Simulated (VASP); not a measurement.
All values below come from PBE GGA, VASP's PBE PAW potentials (set 64) (plane waves; VASP).

VASP ran on this input.

### POSCAR
```
Ir(100) slab
1
    2.7377969646     0.0000000000     0.0000000000
    0.0000000000     2.7377969646     0.0000000000
    0.0000000000     0.0000000000    30.6116532098
Ir
8
Direct
  1.0000000000   0.5000000000   0.2805391464
  0.5000000000   1.0000000000   0.3405638016
  0.0000000000   0.5000000000   0.4045616222
  0.5000000000   1.0000000000   0.4682302110
  1.0000000000   0.5000000000   0.5317697890
  0.5000000000   0.0000000000   0.5954383778
  0.0000000000   0.5000000000   0.6594361984
  0.5000000000   0.0000000000   0.7194608536
```

### INCAR
```
LVHAR  =  .True.
LWAVE  =  .False.
LREAL  =  .False.   ! projection in real space or not
NELMIN  =  4
ISMEAR  =  1
SIGMA  =  0.1
NELM  =  100
SYSTEM  =  Ir(100) slab
LDIPOL  =  .True.
DIPOL  =  0.5 0.5 0.5
LCHARG  =  .False.
GGA  =  PE   ! PBE
IDIPOL  =  3
EDIFF  =  1E-6   ! SCF stop (eV)
ENCUT  =  400
LMAXMIX  =  6   ! l cut-off of mixed one-centre charges
PREC  =  Normal
ALGO  =  Normal
LORBIT  =  11   ! lm-projected
LASPH  =  .True.
```

File KPOINTS:
```
Automatic mesh
0
Gamma
10 10 1
0 0 0
```

POTCAR, in this order: Ir (PBE.64 set). Program: vasp_std. Read from the step before: WAVECAR.

What VASP printed:

File OUTCAR:
```
 ion  position               nearest neighbor table
   1  0.000  0.500  0.281-   2 2.67   2 2.67   2 2.67   2 2.67
   2  0.500  0.000  0.341-   1 2.67   1 2.67   1 2.67   1 2.67   3 2.75   3 2.75   3 2.75   3 2.75
  LATTYP: Found a simple tetragonal cell.
 ALAT       =     2.7377969646
 C/A-ratio  =    11.1811261411
 Subroutine PRICEL returns:
 Original cell was already a primitive cell.
 Subroutine GETGRP returns: Found 16 space group operations
The static configuration has the point symmetry D_2d.
 The point group associated with its full space group is D_4h.
The dynamic configuration has the point symmetry D_2d.
 Subroutine INISYM returns: Found 16 space group operations
 Subroutine IBZKPT returns following result:
 Found     21 irreducible k-points:

 Following reciprocal coordinates:
            Coordinates               Weight
  0.000000  0.000000  0.000000      1.000000
  0.100000  0.000000  0.000000      4.000000
  0.200000  0.000000  0.000000      4.000000
  0.300000  0.000000  0.000000      4.000000
  0.400000  0.000000  0.000000      4.000000
  0.500000  0.000000  0.000000      2.000000
  0.100000  0.100000  0.000000      4.000000
  0.200000  0.100000  0.000000      8.000000
  0.300000  0.100000  0.000000      8.000000
  0.400000  0.100000  0.000000      8.000000
  0.500000  0.100000  0.000000      4.000000
  0.200000  0.200000  0.000000      4.000000
  0.300000  0.200000  0.000000      8.000000
  0.400000  0.200000  0.000000      8.000000
  0.500000  0.200000  0.000000      4.000000
  0.300000  0.300000  0.000000      4.000000
  0.400000  0.300000  0.000000      8.000000
  0.500000  0.300000  0.000000      4.000000
  0.400000  0.400000  0.000000      4.000000
  0.500000  0.400000  0.000000      4.000000
  0.500000  0.500000  0.000000      1.000000
   k-points           NKPTS =     21   k-points in BZ     NKDIM =     21   number of bands    NBANDS=     43
...
```

### OSZICAR
```
       N       E                     dE             d eps       ncg     rms          rms(c)
DAV:   1    -0.681866330625E+02   -0.68187E+02   -0.18126E-01  3502   0.296E+00    0.183E+00
DAV:   2    -0.721250495805E+02   -0.39384E+01   -0.17253E+01  3510   0.280E+01    0.236E+01
DAV:   3    -0.681315379195E+02    0.39935E+01   -0.15590E+01  3550   0.201E+01    0.177E+00
DAV:   4    -0.681425558476E+02   -0.11018E-01   -0.49587E-01  2792   0.321E+00    0.531E-01
DAV:   5    -0.681404718220E+02    0.20840E-02   -0.30613E-02  2785   0.134E+00    0.157E-01
DAV:   6    -0.681407860977E+02   -0.31428E-03   -0.28000E-03  2303   0.396E-01    0.165E-01
DAV:   7    -0.681405913730E+02    0.19472E-03   -0.73743E-04  2892   0.221E-01    0.900E-02
DAV:   8    -0.681405722980E+02    0.19075E-04   -0.65497E-05  2757   0.624E-02    0.674E-02
DAV:   9    -0.681405776003E+02   -0.53023E-05   -0.10553E-04  2963   0.818E-02    0.488E-02
DAV:  10    -0.681405709076E+02    0.66927E-05   -0.26966E-05  2782   0.482E-02    0.353E-02
DAV:  11    -0.681405703830E+02    0.52461E-06   -0.81323E-06  2019   0.262E-02
   1 F= -.68140570E+02 E0= -.68140235E+02  d E =-.100598E-02
```

### OUTCAR
```
------------------------ aborting loop because EDIFF is reached ----------------------------------------
  FORCE on cell =-STRESS in cart. coord.  units (eV):
  Direction    XX          YY          ZZ          XY          YZ          ZX
  --------------------------------------------------------------------------------------
  Total       -3.9368649     -3.9368649     -0.7721595      0.0000000      0.0000000     -0.0000000
  in kB      -27.4898161    -27.4898161     -5.3917325      0.0000000      0.0000000     -0.0000000
  external PRESSURE =     -20.1237882 kB  Pullay stress =       0.0000000 kB
  volume of cell :      229.45
      direct lattice vectors                 reciprocal lattice vectors
     2.737796965  0.000000000  0.000000000     0.365257180  0.000000000  0.000000000
     0.000000000  2.737796965  0.000000000     0.000000000  0.365257180  0.000000000
     0.000000000  0.000000000 30.611653210     0.000000000  0.000000000  0.032667298
 POSITION                                       TOTAL-FORCE (eV/Angst)
 -----------------------------------------------------------------------------------
      0.00000      1.36890      8.58777         0.000000     -0.000000      0.026309
      1.36890      0.00000     10.42522         0.000000      0.000000      0.022251
      0.00000      1.36890     12.38430        -0.000000     -0.000000      0.017236
      1.36890      0.00000     14.33330         0.000000     -0.000000      0.007451
      0.00000      1.36890     16.27835         0.000000      0.000000     -0.007451
      1.36890      0.00000     18.22735         0.000000     -0.000000     -0.017236
      0.00000      1.36890     20.18643         0.000000     -0.000000     -0.022251
      1.36890      0.00000     22.02389         0.000000      0.000000     -0.026309
 -----------------------------------------------------------------------------------
    total drift:                                0.000000      0.000000     -0.000000
  FREE ENERGIE OF THE ION-ELECTRON SYSTEM (eV)
  ---------------------------------------------------
  free  energy   TOTEN  =       -68.1405703830 eV

  energy  without entropy=      -68.1395644008  energy(sigma->0) =      -68.14023506

 total charge

# of ion       s       p       d       tot
------------------------------------------
    1        0.651   0.509   6.946   8.106
    2        0.666   0.723   6.940   8.328
    3        0.656   0.695   6.936   8.287
    4        0.656   0.699   6.937   8.292
    5        0.656   0.699   6.937   8.292
    6        0.656   0.695   6.936   8.287
    7        0.666   0.723   6.940   8.328
    8        0.651   0.509   6.946   8.106
--------------------------------------------------
tot          5.258   5.252  55.518  66.027
```
(Selected blocks of OUTCAR.)

The cell is a thin slab with vacuum, built from Ir (fcc): (100) face.
